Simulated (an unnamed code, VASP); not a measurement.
**HfTe2: VASP beside the unnamed code**

One calculation is typed for both programs; each brings its own data sets. How far apart do they land? Of the first pair: The structure shown is the end of the unnamed-code relaxation below.

Main program and level: unnamed code; plane waves, with VASP 6.6.1 beside it; PBEsol.

**1. Set-up**

The cell holds 3 atoms: 1 Hf and 2 Te. Cell: a = 3.895 Å, b = 3.895 Å, c = 30.424 Å, α = 90.0°, β = 90.0°, γ = 120.0°. Vacuum lies along c. The height across the vacuum is the one that the program set for its solve, not the one typed.

**2. The unnamed code: relaxation, PBEsol**

The unnamed code runs on its PAW soft_1 files.

This run makes the geometry at which the two programs are then compared.

Input file input.yaml:

```yaml
crystal:
  lattice:
    - [3.95, 0.0, 0.0]
    - [-1.975, 3.4208, 0.0]
    - [0.0, 0.0, 20.0]
  atoms:
    - { symbol: Hf, position: [0.0, 0.0, 0.5] }
    - { symbol: Te, position: [0.333333, 0.666667, 0.5828] }
    - { symbol: Te, position: [0.666667, 0.333333, 0.4172] }
  periodic: [true, true, false]
kpoints:
  mp_grid: { grid: [6, 6, 1] }
hamiltonian:
  xc: pbesol
  pseudopotentials: { kind: paw, paw: { folder: soft_1 }, xc_functional: pbe }
scf:
  occupations: { method: gaussian, width: 0.1 }
output:
  forces: true
  stress: true
  eigenvalues: true
relax:
  adjacent_minimum: "off"
  f_tol: 0.05
  max_steps: 80
  cell: { stress_2d_tol: 0.02 }
```

Command:

```bash
$ dft run input.yaml --threads 4 --pin off --max-ram 16384MiB --backend cpu --events-out ev --progress --plain --runs-dir out
```

Numbers of over 12 decimals in the logs are rounded to 6 here.

The log of the run:

```text
Warning: crystal.periodic: the lattice vector that does not repeat stood 0.000° off the slab's normal, 20.000 Å along it as the deck builds it. The run solves the slab on a vector along the normal, 30.424 Å long, with every atom where it was (on the deck's vector they left 16.69 Å outside them, and the widest stretch free of ions among them is 1.66 Å). A fractional position that the run reports is one of the run's ce [...]
Warning: the atoms were moved onto the symmetric positions of the space group found under crystal.symmetry.tolerance 1.0e-5 (fractional; no operation is sought that the atoms, as they stand in a round, miss by more than twice it, and no atom is moved by as much as it), and the run uses the moved positions. Before a round's move an operation carried an atom to 3.95e-6 Å from where it should land, the largest such dist [...]
[...]
iter 1 solved again at ethr=2.48e-6 eV; its pass at ethr=3.10e-3 eV (dr2=1.44e-3 eV) is discarded
SCF iter   1: F=—  HF=-29404.302006 eV  |F-HF|=—  |Δ(HF+E_count)|=         —  Δρ=2.65e-4  dr2=1.72e-3  ethr=2.48e-6  ⟨swp⟩=3.0  Hψ=1445  notcnv=0
preconditioner: auto → LDOS  [insulator: Δε(μ)=0.164 eV  Ē_g=11.396 eV  σ=0.100 eV  W_gap=0.60  n_scr=60 (ndim 8)  ℏωp=10.2 eV  f_vac=0.757  D(μ)=1.15/eV (n_scr^D=6)  ε∞_Penn≈1.8  β→1.0]
SCF iter   2: F=—  HF=-29404.302002 eV  |F-HF|=—  |Δ(HF+E_count)|=   4.02e-6  Δρ=2.80e-4  dr2=1.78e-3  ethr=2.48e-6  ⟨swp⟩=3.7  Hψ=501  notcnv=0
SCF iter   3: F=—  HF=-29404.301736 eV  |F-HF|=—  |Δ(HF+E_count)|=   2.66e-4  Δρ=4.65e-5  dr2=1.79e-5  ethr=2.48e-6  ⟨swp⟩=2.6  Hψ=297  notcnv=0
SCF iter   4: F=—  HF=-29404.301809 eV  |F-HF|=—  |Δ(HF+E_count)|=   7.29e-5  Δρ=1.80e-5  dr2=1.17e-6  ethr=3.09e-8  ⟨swp⟩=3.6  Hψ=549  notcnv=0
SCF iter   5: F=-29404.301808 eV  HF=-29404.301808 eV  |F-HF|=2.78e-7  |Δ(HF+E_count)|=   4.56e-7  Δρ=7.89e-6  dr2=2.57e-7  ethr=5.17e-10  ⟨swp⟩=13.1  Hψ=1560  notcnv=0
SCF 4 converged in 5 iterations: F = -29404.301808 eV  dr2 = 2.57e-7
relax step   4: F+E_penalty+E_count = -29404.30180799 eV  Δ(F+E_penalty+E_count) = -2.016e-3 eV  max|allowed force component| = 1.434e-2 eV/Å  Δτ_max = 0.0001 Å  P = -0.071 N/m  Ω = 400.731 Å³  energy of the carried Pulay correction = +5.677e-4 eV  fix = [c, alpha, beta]  reactions: c -0.000 N/m  (5 SCF iters, dr2 threshold 3.00e-7 eV, accepted)
[...]
relax step   5: F+E_penalty+E_count = -29404.30200379 eV  Δ(F+E_penalty+E_count) = -1.958e-4 eV  max|allowed force component| = 1.912e-3 eV/Å  Δτ_max = 0.0035 Å  P = +0.002 N/m  Ω = 399.640 Å³  energy of the carried Pulay correction = +6.289e-4 eV  fix = [c, alpha, beta]  reactions: c +0.000 N/m  (6 SCF iters, dr2 threshold 7.14e-9 eV, accepted)
[...]
relax step   6: F+E_penalty+E_count = -29404.30139577 eV  Δ(F+E_penalty+E_count) = +6.080e-4 eV  max|allowed force component| = 2.130e-3 eV/Å  Δτ_max = 0.0000 Å  P = -0.001 N/m  Ω = 399.640 Å³  fix = [c, alpha, beta]  reactions: c -0.000 N/m  stress off target by 8.85e-4 N/m on what of the cell is left free  SCF on the basis re-selected at this cell (its energy is not comparable with the rows above)  (7 SCF iters)
basis re-selected at this cell: Δ(F+E_penalty+E_count) = +6.080e-4 eV, ΔP = -0.003 N/m vs the last step (what re-selecting the basis moved, of the pressure what is left beyond the Pulay correction that the steps carried, after the strain that the cell walked since its last selection, with what the two solves' SCF thresholds leave and, on support functions, any second-order correction that the steps lacked; it is no m [...]
SCF converged after 7 iterations
Free energy (F): -29404.301396 eV
Harris-Foulkes:  -29404.301396 eV  (|F-HF|=2.55e-11)
Internal energy: -29404.295775 eV  (E = F + TS)
E sigma→0 (E₀):  -29404.298585 eV
Entropy (-TS):   -0.005621 eV (-1.874 meV/atom)
Fermi energy:    -4.824335 eV
--- Per-component energies (eV) ---
  E_band       = -1568.889326
  E_kinetic    = 752.000024
  E_local      = -149258.599406  (includes V_loc(G=0)·N_el)
  E_nonlocal   = 204.934448
  E_hartree    = 74023.864996
  E_xc         = -506.239186
  E_vxc        = -456.682340  (∫ρ·V_xc dr)
  E_paw        = -16765.884160  (= ΣΔE_a)
  E_vpaw       = -858.272231  (= ΣTr[D̂ρ^β])
  E_aug_tail   = 0.000271  (compensation charges beyond the density's cutoff)
  E_ewald      = 62143.626560
  E_core_change = 2.000679  (= ΣΔE_core)
  E_smearing   = -0.005621  (= −TS)
  E_closure    = -0.000000  (closes the sum)
  Σ components = -29404.301396   (vs F -29404.301396, Δ=0.00e0)
--- Forces (eV/Å), atoms counted from 1 ---
  atom   1  Hf     0.00000000     0.00000000     0.00000000
  atom   2  Te     0.00000000    -0.00000000     0.00212965
  atom   3  Te     0.00000000     0.00000000    -0.00212965
  max |Σ_I F_I| component: 4.34e-19 eV/Å
--- 2D stress c σ (N/m, compression-positive) ---
       -0.000885       0.000000      -0.000000
       -0.000000      -0.000885       0.000000
       -0.000000       0.000000      -0.000000
  P = ½ c Tr σ = -0.0009 N/m
--- Band table (eV; the first three rows and the last of 7) ---
  k-point 0: bands = ["-67.5311", "-41.0747", "-41.0747", "-41.0709", "-41.0709", "-41.0492", "-41.0492", "-41.0487", "-41.0487", "-41.0372", "-41.0365", "-36.1370", "-36.1130", "-36.1130", "-17.5013", "-17.4818", "-17.4737", "-17.4624", "-17.4624", "-17.4581", "-17.4581", "-16.8966", "-15.8421", "-9.4033", "-6.7564", "-6.7564", "-6.2698", "-4.2518", "-4.2518", "-3.8196", "-3.8044", "-3.8044", "-0.8281", "-0.4519", "-0.4519"]
  k-point 1: bands = ["-67.5306", "-41.0738", "-41.0733", "-41.0720", "-41.0696", "-41.0503", "-41.0497", "-41.0487", "-41.0482", "-41.0364", "-41.0356", "-36.1359", "-36.1299", "-36.1177", "-17.4972", "-17.4778", "-17.4765", "-17.4662", "-17.4630", "-17.4621", "-17.4573", "-16.5922", "-15.7372", "-9.0579", "-7.6642", "-6.6887", "-6.3645", "-5.7945", "-5.1955", "-4.0910", "-2.9828", "-2.8916", "-1.4539 (-1.4539°)", "-0.6472", "-0.1143"]
  k-point 2: bands = ["-67.5296", "-41.0746", "-41.0716", "-41.0707", "-41.0672", "-41.0514", "-41.0499", "-41.0496", "-41.0475", "-41.0347", "-41.0339", "-36.1805", "-36.1272", "-36.1165", "-17.4911", "-17.4821", "-17.4775", "-17.4664", "-17.4629", "-17.4623", "-17.4549", "-15.8850", "-15.4831", "-9.0404", "-8.3538", "-7.8207", "-6.7912", "-6.2718", "-5.6886", "-4.6796", "-2.3870", "-2.3499", "-0.8573", "-0.4519", "-0.4102"]
  k-point 6: bands = ["-67.5288", "-41.0739", "-41.0693", "-41.0693", "-41.0679", "-41.0508", "-41.0508", "-41.0493", "-41.0490", "-41.0333", "-41.0333", "-36.1740", "-36.1740", "-36.1066", "-17.4873", "-17.4863", "-17.4673", "-17.4673", "-17.4644", "-17.4644", "-17.4584", "-15.2348", "-15.2348", "-9.0770", "-8.5215", "-8.5215", "-7.3642", "-6.9902", "-6.9902", "-3.1277", "-2.6578", "-2.6578", "-0.8039", "-0.8039", "0.0483"]
  ° read free of the cell's end (the report's vacuum.weakly_bound_levels)
--- Relaxed structure (5 steps of the walk, 5 accepted, 1 SCFs on fresh bases) ---
  F+E_penalty+E_count = -29404.30139577 eV   max|allowed force component| = 2.130e-3 eV/Å   (the final SCF, on the basis selected at the relaxed cell)
  cell:  # Å, volume = 399.6400 Å³
    - [3.894583, 0.0, 0]
    - [-1.947292, 3.372808, 0]
    - [0, 0, 30.424]
  atoms:
    - { symbol: Hf, position: [0, 0, 0.328688] }
    - { symbol: Te, position: [0.333333, 0.666667, 0.386933] }
    - { symbol: Te, position: [0.666667, 0.333333, 0.270443] }
```

It took 14 s on 4 threads of Arm Neoverse V1, shared host; peak memory 0.77 GiB.

Reading the cycles: dr2 is the Hartree energy of the density residual (eV), the measure of convergence; HF is the Harris–Foulkes estimate of the energy, which meets the free energy F at convergence.

**3. VASP: single point, PBEsol, relaxed cell, pair 1**

The same cell, functional, mesh and smearing now go to VASP, with its own data sets.

Lines of VASP's logs that name or quote its potential files are left out.

Input file INCAR:

```
SYSTEM = HfTe2
PREC = Accurate
ENCUT = 400
EDIFF = 1E-06
NELM = 120
ISMEAR = 0
SIGMA = 0.1
LREAL = .FALSE.
ALGO = Normal
GGA = PS
NBANDS = 17
LASPH = .TRUE.
LORBIT = 11
LWAVE = .FALSE.
LCHARG = .FALSE.
ISIF = 2
LDIPOL = .TRUE.
IDIPOL = 3
DIPOL = 0.5 0.5 0.329
LVHAR = .TRUE.
GGA_COMPAT = .FALSE.
NELMDL = -8
KPAR = 2
```

Input file POSCAR:

```
HfTe2
1.0
    3.8945834313      0.0000000000      0.0000000000
   -1.9472917157      3.3728081887      0.0000000000
    0.0000000000      0.0000000000     30.4240000000
Hf Te
1 2
Direct
    0.0000000000      0.0000000000      0.3286878780
    0.3333333333      0.6666666667      0.3869332249
    0.6666666667      0.3333333333      0.2704425311
```

Input file KPOINTS:

```
Automatic mesh
0
Gamma
6 6 1
0 0 0
```

PAW data sets: Hf_pv and Te (PBE family, release 64).

Command:

```bash
$ mpirun -np 2 vasp_std
```

The log of the run:

```text
[banner, memory and clock lines left out]
running    2 mpi-ranks, on    1 nodes
 distrk:  each k-point on    1 cores,    2 groups
 distr:  one band on    1 cores,    1 groups

 POSCAR found type information on POSCAR HfTe
 POSCAR found :  2 types and       3 ions
|                                                                             |
|               ----> ADVICE to this user running VASP <----                  |
|                                                                             |
|     You enforced a specific xc type in the INCAR file but a different       |
|     [... a line on the potential file left out ...]
|     I HOPE YOU KNOW WHAT YOU ARE DOING!                                     |
|                                                                             |

 LDA part: xc-table for (Slater+PW92), standard interpolation
 POSCAR, INCAR and KPOINTS ok, starting setup
 FFT: planning ... GRIDC
 FFT: planning ... GRID_SOFT
 FFT: planning ... GRID
 WAVECAR not read
 entering main loop
       N       E                     dE             d eps       ncg     rms          rms(c)
DAV:   1     0.884556162167E+02    0.88456E+02   -0.78167E+03   294   0.721E+02
DAV:   2    -0.116649867357E+02   -0.10012E+03   -0.96906E+02   320   0.145E+02
DAV:   3    -0.205235422050E+02   -0.88586E+01   -0.88234E+01   329   0.432E+01
DAV:   4    -0.207691330080E+02   -0.24559E+00   -0.24531E+00   380   0.809E+00
DAV:   5    -0.207720443289E+02   -0.29113E-02   -0.29104E-02   363   0.913E-01
DAV:   6    -0.207721391880E+02   -0.94859E-04   -0.94857E-04   380   0.119E-01
DAV:   7    -0.207721407598E+02   -0.15718E-05   -0.15719E-05   371   0.158E-02
DAV:   8    -0.207721407940E+02   -0.34200E-07   -0.34155E-07   284   0.204E-03    0.448E+01
DAV:   9    -0.199826787714E+02    0.78946E+00   -0.24537E+00   253   0.702E+00    0.313E+01
DAV:  10    -0.199197733338E+02    0.62905E-01   -0.16036E+00   303   0.634E+00    0.896E+00
DAV:  11    -0.198526126260E+02    0.67161E-01   -0.29219E-01   289   0.255E+00    0.876E-01
DAV:  12    -0.198506934992E+02    0.19191E-02   -0.30521E-02   334   0.847E-01    0.862E-01
DAV:  13    -0.198499355540E+02    0.75795E-03   -0.67898E-03   326   0.402E-01    0.348E-01
DAV:  14    -0.198500233313E+02   -0.87777E-04   -0.55728E-04   295   0.122E-01    0.161E-01
[...]
DAV:  20    -0.198506236643E+02   -0.27715E-04   -0.11100E-06   257   0.325E-03    0.307E-03
DAV:  21    -0.198506577358E+02   -0.34071E-04   -0.14313E-06   257   0.316E-03    0.437E-03
DAV:  22    -0.198506800320E+02   -0.22296E-04   -0.98066E-07   243   0.241E-03    0.157E-03
DAV:  23    -0.198506827745E+02   -0.27426E-05   -0.43440E-08   264   0.803E-04    0.806E-04
DAV:  24    -0.198506909929E+02   -0.82183E-05   -0.36589E-07   219   0.125E-03    0.523E-04
DAV:  25    -0.198506921297E+02   -0.11369E-05   -0.13382E-08   253   0.364E-04    0.192E-04
DAV:  26    -0.198506936625E+02   -0.15327E-05   -0.32648E-08   209   0.427E-04    0.512E-04
DAV:  27    -0.198506937457E+02   -0.83226E-07   -0.61821E-10   219   0.125E-04
   1 F= -.19850694E+02 E0= -.19847833E+02  d E =-.572237E-02
```

Hardware: 2 MPI ranks of Intel Xeon Platinum 8488C (Sapphire Rapids), shared host.

From OUTCAR (step 3):

```text
ion  position               nearest neighbor table
   1  0.000  0.000  0.329-   3 2.86   2 2.86   3 2.86   2 2.86   3 2.86   2 2.86
   2  0.333  0.667  0.387-   1 2.86   1 2.86   1 2.86
   3  0.667  0.333  0.270-   1 2.86   1 2.86   1 2.86

  LATTYP: Found a hexagonal cell.
 ALAT       =     3.8945834313
 C/A-ratio  =     7.8118752716

 Subroutine GETGRP returns: Found 12 space group operations
 (whereof  6 operations were pure point group operations)

The static configuration has the point symmetry C_3v.
 The point group associated with its full space group is D_3d.

 Found      7 irreducible k-points:

   k-points           NKPTS =      7   k-points in BZ     NKDIM =      7   number of bands    NBANDS=     17

   dimension x,y,z NGX =    28 NGY =   28 NGZ =  200
   dimension x,y,z NGXF=    56 NGYF=   56 NGZF=  400

   ENCUT  =  400.0 eV  29.40 Ry    5.42 a.u.   6.35  6.35 49.61*2*pi/ulx,y,z

   NELECT =      22.0000    total number of electrons

 k-points in reciprocal lattice and weights: Automatic mesh
   0.00000000  0.00000000  0.00000000       0.028
   0.16666667 -0.00000000  0.00000000       0.167
   0.33333333  0.00000000  0.00000000       0.167
   0.50000000  0.00000000  0.00000000       0.083
   0.16666667  0.16666667  0.00000000       0.167
   0.33333333  0.16666667  0.00000000       0.333
   0.33333333  0.33333333  0.00000000       0.056

 dipolmoment           0.000000      0.000000      0.000002 electrons x Angstroem

 average (electrostatic) potential at core
       1 -45.4103       2 -96.2272       3 -96.2272

 E-fermi :  -2.5461

 k-point     1 :       0.0000    0.0000    0.0000
  band No.  band energies     occupation
    ...
      5     -13.5688      2.00000
      6      -7.1164      2.00000
      7      -4.4804      2.00000
      8      -4.4804      2.00000
      9      -3.9972      2.00000
     10      -1.9779      0.00000
     11      -1.9779      0.00000
     12      -1.5412      0.00000
     13      -1.5330      0.00000
     14      -1.5330      0.00000
    ...

 k-point     2 :       0.1667   -0.0000    0.0000
  band No.  band energies     occupation
    ...
      7      -5.3907      2.00000
      8      -4.4128      2.00000
      9      -4.0918      2.00000
     10      -3.5118      2.00000
     11      -2.9223      2.00000
     12      -1.8166      0.00000
     13      -0.7089      0.00000
     14      -0.6183      0.00000
     15       0.8226      0.00000
     16       1.6316      0.00000
    ...

 k-point     3 :       0.3333    0.0000    0.0000
  band No.  band energies     occupation
    ...
      7      -6.0746      2.00000
      8      -5.5404      2.00000
      9      -4.5138      2.00000
     10      -3.9849      2.00000
     11      -3.4153      2.00000
     12      -2.4039      0.04428
     13      -0.1164      0.00000
     14      -0.0780      0.00000
     15       1.4148      0.00000
     16       1.8268      0.00000
    ...

  Total       -0.0737484     -0.0737484     -0.0519712      0.0000000      0.0000000     -0.0000000
  in kB       -0.2956613     -0.2956613     -0.2083551      0.0000000      0.0000000     -0.0000000
  external PRESSURE =      -0.2665592 kB  Pullay stress =       0.0000000 kB

  energy-cutoff  :      400.00
  volume of cell :      399.64
      direct lattice vectors                 reciprocal lattice vectors
     3.894583431  0.000000000  0.000000000     0.256766871  0.148244422  0.000000000
    -1.947291716  3.372808189  0.000000000     0.000000000  0.296488844  0.000000000
     0.000000000  0.000000000 30.424000000     0.000000000  0.000000000  0.032868788

 POSITION                                       TOTAL-FORCE (eV/Angst)
 -----------------------------------------------------------------------------------
      0.00000      0.00000     10.00000        -0.000000     -0.000000      0.000000
     -0.00000      2.24854     11.77206        -0.000000      0.000000     -0.009070
      1.94729      1.12427      8.22794         0.000000     -0.000000      0.009070
 -----------------------------------------------------------------------------------
    total drift:                               -0.000000      0.000000      0.000012

  FREE ENERGIE OF THE ION-ELECTRON SYSTEM (eV)
  ---------------------------------------------------
  free  energy   TOTEN  =       -19.8506937457 eV

  energy  without entropy=      -19.8449713781  energy(sigma->0) =      -19.84783256

 vacuum level on the upper side and lower side of the slab         2.282         2.281

 total charge
# of ion       s       p       d       tot
------------------------------------------
    1        0.304   6.425   1.485   8.214
    2        1.374   2.053   0.033   3.460
    3        1.374   2.053   0.033   3.460
--------------------------------------------------
tot          3.052  10.531   1.551  15.134

[... 3 further parts left out ...]
```

Harder data sets than Hf_pv exist (the GW ones), and pressures, volumes and forces can shift noticeably with them.

**4. Differences**

Known differences besides the potentials themselves: the unnamed code cuts the interaction across the vacuum, VASP repeats the sheet with a dipole correction (LDIPOL); the data sets hold 58 valence electrons in the unnamed code (on its PAW soft_1 files) and 22 in VASP; the unnamed code makes its cores anew for this functional, VASP keeps those of its PBE data sets; the unnamed code takes its cutoff from its data sets, VASP runs at 400 eV. Total energies have different zeros and are not compared.

The largest component of a force difference here is 11 meV/Å. Where the cell holds vacuum, a pressure given here is an average over it and none of the material.

**5. The unnamed code: relaxation, PBEsol**

The two programs are compared at the cell with which this relaxation starts, whose forces are those of its first step.

The structure compared here is the start of the unnamed-code relaxation; VASP solves that cell, so the two are compared at the walk's first step.

Input file input.yaml:

```yaml
crystal:
  lattice:
    - [3.8945834313, 0.0, 0.0]
    - [-1.9472917157, 3.3728081887, 0.0]
    - [0.0, 0.0, 30.424]
  atoms:
    - { symbol: Hf, position: [0.0, 0.0, 0.328687878] }
    - { symbol: Te, position: [0.3333333333, 0.6666666667, 0.3869332249] }
    - { symbol: Te, position: [0.6666666667, 0.3333333333, 0.2704425311] }
  periodic: [true, true, false]
kpoints:
  mp_grid: { grid: [12, 12, 1] }
hamiltonian:
  xc: pbesol
  pseudopotentials: { kind: paw, paw: { folder: soft_1 }, xc_functional: pbe }
scf:
  occupations: { method: gaussian, width: 0.1 }
output:
  forces: true
  stress: true
  eigenvalues: true
  write_density: true
  write_potential: true
  elf: true
  volumetric_format: npy
relax:
  adjacent_minimum: "off"
  f_tol: 0.005
  max_steps: 80
  cell: { stress_2d_tol: 0.02 }
```

Command:

```bash
$ dft run input.yaml --threads 4 --pin off --max-ram 16384MiB --backend cpu --events-out ev --progress --plain --runs-dir out
```

The log of the run:

```text
[...]
Crystal: 3 atoms, lattice volume = 399.640 Å³
Basis set: ecut = 420 eV, 7913 PW (Γ), exchange–correlation on 54×54×432 points (8 copies of the dense FFT grid, shifted against one another)
Bands: 35, of which v1, the nominal top of the filled ones, is band 29 counted from 1 (28 counted from 0)
Symmetry: 12 space group operations
[...]
k-points: 19 of 144
[...]
° read free of the cell's end (the report's vacuum.weakly_bound_levels)
--- Relaxed structure (4 steps of the walk, 4 accepted, 1 SCFs on fresh bases) ---
[...]
cell:  # Å, volume = 396.3620 Å³
    - [3.878578, 2.874880433854596e-11, 0]
    - [-1.939289, 3.358947, 0]
    - [0, 0, 30.424]
  atoms:
    - { symbol: Hf, position: [0, 0, 0.328688] }
    - { symbol: Te, position: [0.333333, 0.666667, 0.387283] }
    - { symbol: Te, position: [0.666667, 0.333333, 0.270093] }
[key lines of the parts left out:]
SCF converged after 8 iterations
Free energy (F): -29404.318707 eV
Fermi energy:    -4.760713 eV
P = ½ c Tr σ = -0.0134 N/m
```

The job ended after 30 s (4 threads of Arm Neoverse V1, shared host; peak memory 0.85 GiB).

(Continued in part 2 of 2.)

[Lines on the potential files, build, host, timing and source positions are cut from VASP's logs without a mark.]

[Logs are printed without paths, hosts, clocks, repeated set-up lines and the standing remarks that a program may print on its own settings, such as how far it seeks lower states.]

[Hosts, paths, dates, database ids (printed as entryN), source tags and the programs' standing remarks are cut or masked in the printed files.]

[VASP runs that did not converge can be left out without a line of their own.]
